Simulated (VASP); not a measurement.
A cell of LiCl (rock salt) near equilibrium:

```yaml
crystal:
  lattice:
    - [0.00000, 2.53089, 2.53089]
    - [2.53089, 0.00000, 2.53089]
    - [2.53089, 2.53089, 0.00000]
  atoms:
    - { symbol: Li, position: [0.00000, 0.00000, 0.00000] }
    - { symbol: Cl, position: [0.50000, 0.50000, 0.50000] }
```

Computed with PBEsol GGA, VASP's PBE PAW potentials (set 64) (plane waves; VASP).

| run | ΔE (meV/atom) | σxx | σyy | σzz | largest shear component, with its sign (GPa) | gap (eV) |
|---|---|---|---|---|---|---|
| as it is | 0.0 | -0.01 | -0.01 | -0.01 | 0.00 | 6.37 |
| after one change | 0.7 | -0.42 | -0.81 | -0.81 | 0.00 | 6.24 |
Stress is in GPa, positive when the cell is compressed; gaps are those on the k-mesh, and 0.00 means metallic.

What was changed between the two runs?
(A) uniaxial strain of -0.5 % along z
(B) uniaxial strain of -3.0 % along z
(C) biaxial strain of +1.0 % in the yz plane
(D) shear strain γ_yz = +4.0 %

C, biaxial strain of +1.0 % in the yz plane

The compound is LiCl in the rock salt structure.
